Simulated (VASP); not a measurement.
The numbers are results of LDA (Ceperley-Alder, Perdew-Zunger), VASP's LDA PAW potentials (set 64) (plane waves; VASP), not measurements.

VASP ran on this input.

INCAR:
```
! general
SYSTEM  = PbF2
PREC    = Accurate
ENCUT   = 620
LREAL   = .FALSE.
LASPH   = .TRUE.

! electronic loop
EDIFF   = 1E-6
NELM    = 100
ALGO    = Normal
LMAXMIX = 4

! smearing
ISMEAR  = 0
SIGMA   = 0.05

! ions
IBRION  = 2
NSW     = 40
ISIF    = 3
EDIFFG  = -0.02
PSTRESS = 300

! output
LWAVE   = .FALSE.
LCHARG  = .FALSE.
```

**KPOINTS**
```
Automatic mesh
0
Gamma
7 7 7
0 0 0
```

### POSCAR
```
PbF2
1.0
  0.0000000000   2.7121044879   2.7121044879
  2.7121044879   0.0000000000   2.7121044879
  2.7121044879   2.7121044879   0.0000000000
Pb F
1 2
direct
  0.0000000000   1.0000000000   1.0000000000
  0.2500000000   0.2500000000   0.2500000000
  0.7500000000   0.7500000000   0.7500000000
```

POTCAR, in this order: Pb_d F (LDA.64 set). Program: vasp_std.

Output

File OSZICAR:
```
       N       E                     dE             d eps       ncg     rms          rms(c)
DAV:   1     0.324901863223E+03    0.32490E+03   -0.16967E+04   730   0.220E+03
DAV:   2     0.113957185483E+02   -0.31351E+03   -0.30038E+03   792   0.503E+02
DAV:   3    -0.159602412862E+02   -0.27356E+02   -0.27093E+02   846   0.164E+02
DAV:   4    -0.167151844954E+02   -0.75494E+00   -0.75421E+00   806   0.268E+01
DAV:   5    -0.167354367138E+02   -0.20252E-01   -0.20251E-01   810   0.453E+00    0.730E+00
DAV:   6    -0.152657520197E+02    0.14697E+01   -0.72984E+00   998   0.279E+01    0.206E+00
DAV:   7    -0.152511527979E+02    0.14599E-01   -0.26328E-01   730   0.452E+00    0.124E+00
DAV:   8    -0.152344095657E+02    0.16743E-01   -0.65364E-02   926   0.379E+00    0.440E-01
DAV:   9    -0.152317193661E+02    0.26902E-02   -0.98633E-03   930   0.127E+00    0.114E-01
DAV:  10    -0.152318079211E+02   -0.88555E-04   -0.15109E-03   806   0.552E-01    0.337E-02
DAV:  11    -0.152318074495E+02    0.47162E-06   -0.61107E-05   786   0.136E-01    0.179E-02
DAV:  12    -0.152318013699E+02    0.60796E-05   -0.46928E-05   938   0.980E-02    0.280E-03
DAV:  13    -0.152318014454E+02   -0.75501E-07   -0.26705E-06   698   0.197E-02
   1 F= -.77611251E+01 E0= -.77611251E+01  d E =-.776113E+01
```

**OUTCAR**
```
------------------------ aborting loop because EDIFF is reached ----------------------------------------
  FORCE on cell =-STRESS in cart. coord.  units (eV):
  Direction    XX          YY          ZZ          XY          YZ          ZX
  --------------------------------------------------------------------------------------
  Total        7.4698536      7.4698536      7.4698536      0.0000000     -0.0000000      0.0000000
  in kB      299.9669638    299.9669638    299.9669638      0.0000000     -0.0000000      0.0000000
  external PRESSURE =      -0.0330362 kB  Pullay stress =     300.0000000 kB
  volume of cell :       39.90
      direct lattice vectors                 reciprocal lattice vectors
     0.000000000  2.712104488  2.712104488    -0.184358679  0.184358679  0.184358679
     2.712104488  0.000000000  2.712104488     0.184358679 -0.184358679  0.184358679
     2.712104488  2.712104488  0.000000000     0.184358679  0.184358679 -0.184358679
 POSITION                                       TOTAL-FORCE (eV/Angst)
 -----------------------------------------------------------------------------------
      0.00000      0.00000      0.00000        -0.000000     -0.000000     -0.000000
      1.35605      1.35605      1.35605         0.000000      0.000000      0.000000
      4.06816      4.06816      4.06816        -0.000000     -0.000000     -0.000000
 -----------------------------------------------------------------------------------
    total drift:                                0.000000     -0.000000      0.000000
  FREE ENERGIE OF THE ION-ELECTRON SYSTEM (eV)
  ---------------------------------------------------
  free  energy   TOTEN  =       -15.2318014454 eV

  energy  without entropy=      -15.2318014454  energy(sigma->0) =      -15.23180145
  enthalpy is  TOTEN    =        -7.7611251284 eV   P V=        7.4706763170

 reached required accuracy - stopping structural energy minimisation
```
(Selected blocks of OUTCAR.)

The compound is PbF2 in the fluorite structure, the β form. It was relaxed first under an external pressure of 30 GPa.
